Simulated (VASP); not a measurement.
Calculation: r2SCAN meta-GGA, VASP's PBE PAW potentials (set 64) (plane waves; VASP).

Input for VASP

### POSCAR
```
Li2ZrN2
1
    3.2790511107    -0.0000000000    -0.0000000000
   -1.6395255554     2.8397418208    -0.0000000000
   -0.0000000000     0.0000000000     5.4323473577
Li Zr N
2 1 2
Direct
  0.6666670000   0.3333330000   0.3837830872
  0.3333330000   0.6666670000   0.6162169128
  1.0000000000   1.0000000000   0.0000000000
  0.6666670000   0.3333330000   0.7767352001
  0.3333330000   0.6666670000   0.2232647999
```

INCAR:
```
ALGO  =  Normal
CSHIFT  =  0.1
EDIFF  =  1E-7
ENCUT  =  520
ISMEAR  =  0
LASPH  =  .TRUE.
LCHARG  =  .FALSE.
LMAXMIX  =  4
LMIXTAU  =  .TRUE.
LOPTICS  =  .TRUE.
LPEAD  =  .TRUE.
LREAL  =  .FALSE.
LWAVE  =  .FALSE.
METAGGA  =  R2SCAN
NBANDS  =  54
NEDOS  =  1001
NELM  =  100
PREC  =  Accurate
SIGMA  =  0.01
SYSTEM  =  Li2ZrN2
```

### KPOINTS
```
Automatic mesh
0
Gamma
10 10 5
0 0 0
```

POTCAR, in this order: Li_sv Zr_sv N (PBE.64 set). Program: vasp_std.

Output of the run:

**OSZICAR**
```
       N       E                     dE             d eps       ncg     rms          rms(c)
DAV:   1     0.208918513358E+03    0.20892E+03   -0.11854E+04  6264   0.573E+02
DAV:   2    -0.514676992008E+02   -0.26039E+03   -0.24217E+03  7168   0.202E+02
DAV:   3    -0.690916846101E+02   -0.17624E+02   -0.16900E+02 10968   0.414E+01
DAV:   4    -0.694187944426E+02   -0.32711E+00   -0.32663E+00  7608   0.606E+00
DAV:   5    -0.694211109934E+02   -0.23166E-02   -0.23163E-02  7612   0.411E-01    0.253E+01
DAV:   6    -0.547181597929E+02    0.14703E+02   -0.12735E+01  8158   0.129E+01    0.856E+00
DAV:   7    -0.516571340580E+02    0.30610E+01   -0.11890E+00  7028   0.432E+00    0.434E+00
DAV:   8    -0.528138296211E+02   -0.11567E+01   -0.97399E-01  6582   0.345E+00    0.211E+00
DAV:   9    -0.525397792925E+02    0.27405E+00   -0.56734E-01  6444   0.306E+00    0.826E-01
DAV:  10    -0.525584287476E+02   -0.18649E-01   -0.10954E-01  6612   0.142E+00    0.516E-01
DAV:  11    -0.525325061737E+02    0.25923E-01   -0.16549E-02  6952   0.538E-01    0.301E-01
DAV:  12    -0.525880999227E+02   -0.55594E-01   -0.16892E-02  6738   0.582E-01    0.130E-01
DAV:  13    -0.525768336074E+02    0.11266E-01   -0.50941E-03  7072   0.348E-01    0.131E-01
DAV:  14    -0.525880962979E+02   -0.11263E-01   -0.49861E-03  6606   0.321E-01    0.325E-02
DAV:  15    -0.525884766384E+02   -0.38034E-03   -0.24310E-04  6888   0.663E-02    0.269E-02
DAV:  16    -0.525886140776E+02   -0.13744E-03   -0.15829E-04  6742   0.530E-02    0.140E-02
DAV:  17    -0.525886586624E+02   -0.44585E-04   -0.23162E-05  6918   0.222E-02    0.422E-03
DAV:  18    -0.525886597636E+02   -0.11012E-05   -0.53869E-06  7064   0.106E-02    0.207E-03
DAV:  19    -0.525886738453E+02   -0.14082E-04   -0.77235E-07  7118   0.425E-03    0.164E-03
DAV:  20    -0.525886703646E+02    0.34807E-05   -0.20248E-07  7350   0.201E-03    0.926E-04
DAV:  21    -0.525886693034E+02    0.10612E-05   -0.91950E-08  6650   0.143E-03    0.470E-04
DAV:  22    -0.525886700056E+02   -0.70216E-06   -0.14358E-07  6798   0.188E-03    0.529E-04
DAV:  23    -0.525886710725E+02   -0.10669E-05   -0.25648E-08  6030   0.738E-04    0.319E-04
DAV:  24    -0.525886709914E+02    0.81078E-07   -0.14356E-09  4098   0.170E-04
   1 F= -.52588671E+02 E0= -.52588671E+02  d E =-.802621E-45
 imaginary and real dielectric function
```

OUTCAR:
```
------------------------ aborting loop because EDIFF is reached ----------------------------------------
  FORCE on cell =-STRESS in cart. coord.  units (eV):
  Direction    XX          YY          ZZ          XY          YZ          ZX
  --------------------------------------------------------------------------------------
  Total        0.0070721      0.0070721     -0.0001340     -0.0000000      0.0000000      0.0000000
  in kB        0.2239985      0.2239985     -0.0042445     -0.0000000      0.0000000      0.0000000
  external PRESSURE =       0.1479175 kB  Pullay stress =       0.0000000 kB
  volume of cell :       50.58
      direct lattice vectors                 reciprocal lattice vectors
     3.279051111  0.000000000  0.000000000     0.304966274  0.176072344  0.000000000
    -1.639525555  2.839741821  0.000000000     0.000000000  0.352144689  0.000000000
     0.000000000  0.000000000  5.432347358     0.000000000  0.000000000  0.184082485
 POSITION                                       TOTAL-FORCE (eV/Angst)
 -----------------------------------------------------------------------------------
      1.63953      0.94658      2.08484         0.000000      0.000000      0.016045
     -0.00000      1.89316      3.34750        -0.000000      0.000000     -0.016045
      0.00000      0.00000      0.00000        -0.000000      0.000000     -0.000000
      1.63953      0.94658      4.21950         0.000000     -0.000000     -0.000252
     -0.00000      1.89316      1.21285         0.000000      0.000000      0.000252
 -----------------------------------------------------------------------------------
    total drift:                                0.000000      0.000000      0.000000
  FREE ENERGIE OF THE ION-ELECTRON SYSTEM (eV)
  ---------------------------------------------------
  free  energy   TOTEN  =       -52.5886709914 eV

  energy  without entropy=      -52.5886709914  energy(sigma->0) =      -52.58867099

 plasma frequency squared (from intraband transitions) (eV^2)
  --------------------------------------------------------------------------------------
       0.000       0.000       0.000
       0.000       0.000       0.000
       0.000       0.000       0.000

 plasma frequency squared (from interband transitions, int dw w eps(2)(w)) (eV^2)
  --------------------------------------------------------------------------------------
     616.640       0.000      -0.000       0.000       0.000       0.000
      -0.000      -0.000     616.640       0.000       0.000       0.000
       0.000      -0.000       0.000      -0.000     617.011       0.000
```
(Selected blocks of OUTCAR.)

The dielectric response may not be converged in the k-mesh; for small gaps it tends to come out too large.

The structure comes from a computed database's Li2ZrN2 entry (P-3m1); how it stands against other phases isn't given here. It was relaxed first.
